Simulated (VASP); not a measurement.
# ZrMnC2: single point with PBE

Crystal: ZrMnC2.

```
CELL_PARAMETERS angstrom
1.60117 0.92443 6.02041
-1.60117 0.92443 6.02041
0.00000 -1.84887 6.02041
ATOMIC_POSITIONS crystal
Zr 0.00000 0.00000 0.00000
Mn 0.50000 0.50000 0.50000
C 0.76915 0.76915 0.76915
C 0.23085 0.23085 0.23085
```

The cell was built by a generator and needn't be a form met in nature.

```
Program             : VASP 6.6.1
Task                : single point
Functional          : PBE
Potentials or basis : VASP PAW PBE potentials, release 64 (Zr_sv, Mn_pv, C)
Cutoff              : 520 eV
k mesh              : 10 × 10 × 10
Occupations         : fermi-dirac, width 0.05 eV
Spin                : collinear spin, ferromagnetic start
Starting moments    : [0.0, 4.0, 0.0, 0.0] μB
```

- Pressure: -30.0 GPa
- Largest force: 1.303 eV/Å
- Band gap on the k mesh: none (metal or under the smearing width)
- Net moment: 2.22 μB per cell
- Site moments: Zr -0.09; Mn +2.71; C -0.13 μB
- Valence electrons inside the program's atomic spheres: Zr 9.63; Mn 11.53; C 2.21

Forces in eV/Å, atoms in the order of the input:
```
Zr   0.000  0.000  0.000
Mn   0.000  0.000  0.000
C    0.000  0.000 -1.303
C    0.000  0.000  1.303
```

Stress tensor (GPa, compression positive):
```
-18.27   0.00   0.00
  0.00 -18.27   0.00
  0.00   0.00 -53.34
```

Levels at points of the mesh, in eV from the Fermi level:
Spin up:
```tsv
k point	band 14	band 15	band 16	band 17	band 18	band 19	band 20	band 21	band 22	band 23
(0.00, 0.00, 0.00)	-2.11	-2.11	0.46	0.46	0.64	0.65	1.43	1.43	2.44	2.44
(0.50, 0.00, 0.00)	-3.12	-1.69	-1.63	-1.23	-0.90	-0.06	2.33	2.98	4.03	4.18
(0.50, 0.50, 0.00)	-2.77	-1.69	-1.42	-0.70	-0.35	-0.18	1.11	1.55	4.08	4.65
(0.50, 0.50, 0.50)	-2.08	-2.08	-0.43	-0.32	-0.32	1.29	2.08	2.08	3.30	3.30
```
Spin down:
| k point | band 13 | band 14 | band 15 | band 16 | band 17 | band 18 |
| --- | --- | --- | --- | --- | --- | --- |
| (0.00, 0.00, 0.00) | -0.98 | 0.36 | 0.48 | 0.48 | 0.81 | 0.81 |
| (0.50, 0.00, 0.00) | -2.33 | -2.08 | -1.41 | -0.26 | 0.66 | 1.38 |
| (0.50, 0.50, 0.00) | -2.46 | -1.89 | -0.86 | -0.54 | 1.16 | 1.28 |
| (0.50, 0.50, 0.50) | -2.28 | -0.49 | -0.49 | 0.67 | 0.67 | 1.01 |

It took 23 min on 1 thread of Intel(R) Xeon(R) Platinum 8259CL CPU @ 2.50GHz (Skylake/Cascade Lake), on a shared host, peak memory 0.6 GiB.

Caveat: the pressure on the cell as given is tens of GPa; forces of over 1 eV/Å show positions far from the minimum, so gaps and moduli don't describe the material at rest.
